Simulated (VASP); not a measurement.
A cell of SiC (zinc blende) near equilibrium:

```
CELL_PARAMETERS angstrom
      0.00000     2.18970     2.18970
      2.18970     0.00000     2.18970
      2.18970     2.18970     0.00000
ATOMIC_POSITIONS crystal
  Si 0.00000 0.00000 0.00000
  C  0.25000 0.25000 0.25000
```

Level of theory: PBE GGA, VASP's PBE PAW potentials (set 64) (plane waves; VASP).

| run | ΔE (meV/atom) | σxx | σyy | σzz | largest shear component, with its sign (GPa) | gap (eV) |
|---|---|---|---|---|---|---|
| as it is | 0.0 | -0.14 | -0.14 | -0.14 | 0.00 | 1.37 |
| after one change | 0.3 | -0.76 | -0.76 | -2.05 | 0.00 | 1.35 |
Stress is in GPa, positive when the cell is compressed; gaps are those on the k-mesh, and 0.00 means metallic.

Which change was made?
A. uniaxial strain of +2.0 % along x
B. isotropic strain of -0.5 %
C. shear strain γ_yz = -2.0 % with the ions relaxed
D. uniaxial strain of +0.5 % along z

D, uniaxial strain of +0.5 % along z

The compound is SiC in the zinc blende structure.
